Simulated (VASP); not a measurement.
Computed with PBEsol GGA, VASP's PBE PAW potentials (set 64) (plane waves; VASP 6.6.1).

A VASP calculation is set up with these files.

### POSCAR
```
MgSe
1
    0.0000000000     2.9689300000     2.9689300000
    2.9689300000     0.0000000000     2.9689300000
    2.9689300000     2.9689300000     0.0000000000
Mg Se
1 1
Direct
  0.0000000000   0.0000000000   0.0000000000
  0.2500000000   0.2500000000   0.2500000000
```

INCAR:
```
SYSTEM = MgSe
PREC = Accurate
ENCUT = 400
EDIFF = 1E-8
NELM = 100
ALGO = Normal
LREAL = .FALSE.
LASPH = .TRUE.
ISMEAR = 0
SIGMA = 0.01
GGA = PS
LMAXMIX = 4
LWAVE = .FALSE.
LCHARG = .FALSE.
IBRION = 8
NSW = 1
LEPSILON = .TRUE.
```

KPOINTS:
```
Automatic mesh
0
Gamma
8 8 8
0 0 0
```

POTCAR, in this order: Mg Se (PBE.64 set). Program: vasp_std.

The run wrote:

File OSZICAR:
```
...
RMM:   5    -0.706603070283E+00   -0.26311E-08   -0.35525E-08   787   0.687E-04
 Linear response to external field (no local field effect), progress :
  Direction:   2
       N       E                     dE             d eps       ncg     rms          rms(c)
RMM:   1    -0.714108648513E+00   -0.71411E+00   -0.24719E+00   991   0.363E+00
RMM:   2    -0.725478898520E+00   -0.11370E-01   -0.81594E-03   790   0.528E-01
RMM:   3    -0.725530512244E+00   -0.51614E-04   -0.86663E-05   801   0.458E-02
RMM:   4    -0.725531504638E+00   -0.99239E-06   -0.13293E-06   849   0.536E-03
RMM:   5    -0.725531510030E+00   -0.53913E-08   -0.40243E-08   793   0.729E-04
 Linear response to external field (no local field effect), progress :
  Direction:   3
       N       E                     dE             d eps       ncg     rms          rms(c)
RMM:   1    -0.400660246862E+00   -0.40066E+00   -0.11416E+00   964   0.283E+00
RMM:   2    -0.406050548734E+00   -0.53903E-02   -0.50646E-03   769   0.440E-01
RMM:   3    -0.406066962120E+00   -0.16413E-04   -0.59157E-05   767   0.393E-02
RMM:   4    -0.406067085292E+00   -0.12317E-06   -0.71595E-07   796   0.424E-03
RMM:   5    -0.406067084434E+00    0.85786E-09   -0.26085E-08   754   0.529E-04
 Linear response to external field, progress :
  Direction:   1
       N       E                     dE             d eps       ncg     rms          rms(c)
RMM:   1    -0.603486027211E+00   -0.60349E+00   -0.20047E+00  3227   0.335E+00
RMM:   2    -0.612693802251E+00   -0.92078E-02   -0.67368E-03  2552   0.491E-01    0.130E+00
RMM:   3    -0.567115096820E+00    0.45579E-01   -0.55530E-02  2436   0.122E+00    0.677E-01
RMM:   4    -0.589884776151E+00   -0.22770E-01   -0.50551E-02  2478   0.118E+00    0.170E-01
RMM:   5    -0.607887263808E+00   -0.18002E-01   -0.12712E-03  2519   0.277E-01    0.246E-02
RMM:   6    -0.607782243887E+00    0.10502E-03   -0.30650E-05  2674   0.348E-02    0.142E-02
RMM:   7    -0.608422887437E+00   -0.64064E-03   -0.81225E-06  2548   0.223E-02    0.169E-03
RMM:   8    -0.608511534596E+00   -0.88647E-04   -0.32595E-07  2685   0.340E-03    0.750E-04
RMM:   9    -0.608493988628E+00    0.17546E-04   -0.83261E-08  2643   0.158E-03    0.943E-05
RMM:  10    -0.608496206937E+00   -0.22183E-05   -0.29442E-08  2571   0.277E-04    0.655E-05
RMM:  11    -0.608494934101E+00    0.12728E-05   -0.71345E-08  1878   0.611E-05    0.857E-06
 Linear response to external field, progress :
  Direction:   2
       N       E                     dE             d eps       ncg     rms          rms(c)
RMM:   1    -0.603317239847E+00   -0.60332E+00   -0.20031E+00  3227   0.335E+00
RMM:   2    -0.612694077930E+00   -0.93768E-02   -0.67564E-03  2550   0.492E-01    0.130E+00
RMM:   3    -0.567115308337E+00    0.45579E-01   -0.55501E-02  2434   0.122E+00    0.677E-01
RMM:   4    -0.589885070548E+00   -0.22770E-01   -0.50520E-02  2476   0.118E+00    0.170E-01
RMM:   5    -0.607882924668E+00   -0.17998E-01   -0.12699E-03  2525   0.277E-01    0.245E-02
RMM:   6    -0.607782826718E+00    0.10010E-03   -0.30417E-05  2678   0.348E-02    0.142E-02
RMM:   7    -0.608423668904E+00   -0.64084E-03   -0.81185E-06  2549   0.222E-02    0.169E-03
RMM:   8    -0.608511980510E+00   -0.88312E-04   -0.31697E-07  2686   0.339E-03    0.748E-04
RMM:   9    -0.608494382184E+00    0.17598E-04   -0.75821E-08  2634   0.157E-03    0.937E-05
RMM:  10    -0.608496616192E+00   -0.22340E-05    0.10434E-08  2553   0.274E-04    0.652E-05
RMM:  11    -0.608495338976E+00    0.12772E-05    0.26501E-08  1875   0.605E-05    0.850E-06
 Linear response to external field, progress :
  Direction:   3
       N       E                     dE             d eps       ncg     rms          rms(c)
RMM:   1    -0.604375000672E+00   -0.60438E+00   -0.20136E+00  3225   0.335E+00
RMM:   2    -0.612690372264E+00   -0.83154E-02   -0.67526E-03  2552   0.490E-01    0.130E+00
RMM:   3    -0.567115923567E+00    0.45574E-01   -0.55502E-02  2436   0.122E+00    0.677E-01
RMM:   4    -0.589885811841E+00   -0.22770E-01   -0.50524E-02  2477   0.118E+00    0.170E-01
RMM:   5    -0.607883215060E+00   -0.17997E-01   -0.12698E-03  2525   0.277E-01    0.245E-02
RMM:   6    -0.607782481060E+00    0.10073E-03   -0.30685E-05  2679   0.348E-02    0.142E-02
RMM:   7    -0.608423634634E+00   -0.64115E-03   -0.81288E-06  2556   0.222E-02    0.169E-03
RMM:   8    -0.608511863913E+00   -0.88229E-04   -0.33497E-07  2690   0.340E-03    0.747E-04
RMM:   9    -0.608494271541E+00    0.17592E-04   -0.95140E-08  2631   0.157E-03    0.935E-05
RMM:  10    -0.608496508172E+00   -0.22366E-05   -0.76874E-08  2554   0.274E-04    0.651E-05
RMM:  11    -0.608495231105E+00    0.12771E-05   -0.23330E-07  1857   0.604E-05    0.849E-06
 Linear response DOF=           2
 Linear response progress:
  Degree of freedom:   1/  2
       N       E                     dE             d eps       ncg     rms          rms(c)
RMM:   1    -0.231608539408E-02   -0.23161E-02   -0.25203E-03  2814   0.483E-01
RMM:   2    -0.198904339030E-02    0.32704E-03   -0.25459E-04  2401   0.117E-01    0.326E-02
RMM:   3    -0.194540283176E-02    0.43641E-04   -0.20265E-05  2512   0.282E-02    0.204E-02
RMM:   4    -0.190832512491E-02    0.37078E-04   -0.18861E-05  2366   0.301E-02    0.337E-03
RMM:   5    -0.189936568891E-02    0.89594E-05   -0.17821E-06  2494   0.748E-03    0.725E-04
RMM:   6    -0.189752717369E-02    0.18385E-05   -0.10748E-07  2506   0.159E-03    0.408E-04
RMM:   7    -0.189702182047E-02    0.50535E-06    0.99070E-08  2505   0.690E-04    0.636E-05
RMM:   8    -0.189700482719E-02    0.16993E-07   -0.45332E-09  2649   0.150E-04    0.271E-05
RMM:   9    -0.189704471007E-02   -0.39883E-07    0.17681E-09  2588   0.689E-05    0.377E-06
RMM:  10    -0.189704007448E-02    0.46356E-08    0.10207E-10  2738   0.115E-05    0.125E-06
 Linear response progress:
  Degree of freedom:   2/  2
       N       E                     dE             d eps       ncg     rms          rms(c)
RMM:   1    -0.850419998123E-01   -0.85042E-01    0.10581E-01  3203   0.203E+00
RMM:   2    -0.853261812981E-01   -0.28418E-03   -0.11029E-03  2435   0.277E-01    0.785E-02
RMM:   3    -0.857279509419E-01   -0.40177E-03   -0.10741E-04  2334   0.633E-02    0.427E-02
RMM:   4    -0.863301419464E-01   -0.60219E-03   -0.10638E-04  2401   0.593E-02    0.101E-02
RMM:   5    -0.863548518760E-01   -0.24710E-04   -0.34845E-06  2554   0.141E-02    0.492E-03
RMM:   6    -0.863511849455E-01    0.36669E-05   -0.52831E-08  2748   0.131E-03    0.413E-03
RMM:   7    -0.863429637177E-01    0.82212E-05   -0.64693E-08  2511   0.158E-03    0.538E-04
RMM:   8    -0.863408951171E-01    0.20686E-05   -0.49563E-09  2602   0.352E-04    0.112E-04
RMM:   9    -0.863406088833E-01    0.28623E-06   -0.20401E-10  2647   0.153E-04    0.222E-05
RMM:  10    -0.863406558852E-01   -0.47002E-07   -0.11194E-09  2729   0.247E-05    0.139E-05
RMM:  11    -0.863407234171E-01   -0.67532E-07   -0.22687E-10  2547   0.111E-05    0.173E-06
RMM:  12    -0.863407031059E-01    0.20311E-07    0.12777E-11  2465   0.289E-06    0.106E-06
RMM:  13    -0.863407026587E-01    0.44720E-09   -0.56139E-13  1440   0.913E-07    0.142E-07
 Linear response finished
```

OUTCAR:
```
------------------------ aborting loop because EDIFF is reached ----------------------------------------

 HEAD OF MICROSCOPIC STATIC DIELECTRIC TENSOR (INDEPENDENT PARTICLE, excluding Hartree and local field effects)
 ------------------------------------------------------
           5.236802    -0.000000    -0.000000
           0.000000     5.236802     0.000000
          -0.000000     0.000000     5.236802
 ------------------------------------------------------

 MACROSCOPIC STATIC DIELECTRIC TENSOR (including local field effects in DFT)
 ------------------------------------------------------
           4.754561    -0.000000    -0.000000
           0.000000     4.754561     0.000000
           0.000000     0.000000     4.754561
 ------------------------------------------------------

 PIEZOELECTRIC TENSOR (including local field effects)  for field in x, y, z        (e  Angst)
          XX          YY          ZZ          XY          YZ          ZX
  --------------------------------------------------------------------------------
  x    -0.00000     0.00000     0.00000     0.00000    -1.36596     0.00000
  y     0.00000     0.00000     0.00000     0.00000     0.00000    -1.36596
  z    -0.00000    -0.00000     0.00000    -1.36596     0.00000     0.00000

 PIEZOELECTRIC TENSOR (including local field effects)  for field in x, y, z        (C/m^2)
          XX          YY          ZZ          XY          YZ          ZX
  --------------------------------------------------------------------------------
  x    -0.00000     0.00000     0.00000     0.00000    -0.41814     0.00000
  y     0.00000     0.00000     0.00000     0.00000     0.00000    -0.41814
  z    -0.00000    -0.00000     0.00000    -0.41814     0.00000     0.00000

 BORN EFFECTIVE CHARGES (including local field effects) (in |e|, cummulative output)
 ---------------------------------------------------------------------------------
 ion    1
    1     1.89361    -0.00000     0.00000
    2     0.00000     1.89361    -0.00000
    3     0.00000    -0.00000     1.89361
 ion    2
    1    -1.89361     0.00000    -0.00000
    2     0.00000    -1.89361     0.00000
    3    -0.00000     0.00000    -1.89361

   1 f  =    8.111237 THz    50.964407 2PiTHz  270.561753 cm-1    33.545367 meV
             X         Y         Z           dx          dy          dz
      0.000000  0.000000  0.000000     0.262982    0.833808    0.000000
      1.484465  1.484465  1.484465    -0.146002   -0.462912    0.000000

   2 f  =    8.111237 THz    50.964407 2PiTHz  270.561753 cm-1    33.545367 meV
             X         Y         Z           dx          dy          dz
      0.000000  0.000000  0.000000     0.833808   -0.262982   -0.000000
      1.484465  1.484465  1.484465    -0.462912    0.146002    0.000000

   3 f  =    8.111237 THz    50.964407 2PiTHz  270.561753 cm-1    33.545367 meV
             X         Y         Z           dx          dy          dz
      0.000000  0.000000  0.000000     0.000000    0.000000    0.874297
      1.484465  1.484465  1.484465     0.000000    0.000000   -0.485391

   4 f/i=    0.002282 THz     0.014340 2PiTHz    0.076128 cm-1     0.009439 meV
             X         Y         Z           dx          dy          dz
      0.000000  0.000000  0.000000     0.032879    0.280440   -0.394812
      1.484465  1.484465  1.484465     0.059223    0.505136   -0.711144

   5 f/i=    0.002282 THz     0.014340 2PiTHz    0.076128 cm-1     0.009439 meV
             X         Y         Z           dx          dy          dz
      0.000000  0.000000  0.000000     0.460559   -0.140428   -0.061393
      1.484465  1.484465  1.484465     0.829571   -0.252942   -0.110583

   6 f/i=    0.002282 THz     0.014340 2PiTHz    0.076128 cm-1     0.009439 meV
             X         Y         Z           dx          dy          dz
      0.000000  0.000000  0.000000     0.149693    0.370456    0.275606
      1.484465  1.484465  1.484465     0.269631    0.667274    0.496428

 MACROSCOPIC STATIC DIELECTRIC TENSOR IONIC CONTRIBUTION
 ------------------------------------------------------
           2.477091    -0.000000     0.000000
          -0.000000     2.477091    -0.000000
           0.000000    -0.000000     2.477091
 ------------------------------------------------------

 ELASTIC MODULI CONTR FROM IONIC RELAXATION (kBar)
 Direction    XX          YY          ZZ          XY          YZ          ZX
 --------------------------------------------------------------------------------
 XX          -0.0000      0.0000      0.0000     -0.0000      0.0000     -0.0000
 YY           0.0000     -0.0000      0.0000     -0.0000     -0.0000      0.0000
 ZZ           0.0000      0.0000     -0.0000      0.0000     -0.0000     -0.0000
 XY          -0.0000     -0.0000      0.0000   -200.0078      0.0000      0.0000
 YZ           0.0000     -0.0000     -0.0000      0.0000   -200.0078      0.0000
 ZX          -0.0000      0.0000     -0.0000      0.0000      0.0000   -200.0078
 --------------------------------------------------------------------------------

 PIEZOELECTRIC TENSOR IONIC CONTR  for field in x, y, z        (C/m^2)
          XX          YY          ZZ          XY          YZ          ZX
  --------------------------------------------------------------------------------
  x    -0.00000     0.00000     0.00000     0.00000     0.66232    -0.00000
  y     0.00000    -0.00000     0.00000    -0.00000     0.00000     0.66232
  z     0.00000     0.00000    -0.00000     0.66232     0.00000    -0.00000
```
(Selected blocks of OUTCAR.)

The dielectric response may not be converged in the k-mesh; for small gaps it tends to come out too large.

The structure comes from a computed database's MgSe entry (F-43m); how it stands against other phases isn't given here. The cell was not relaxed at this level.
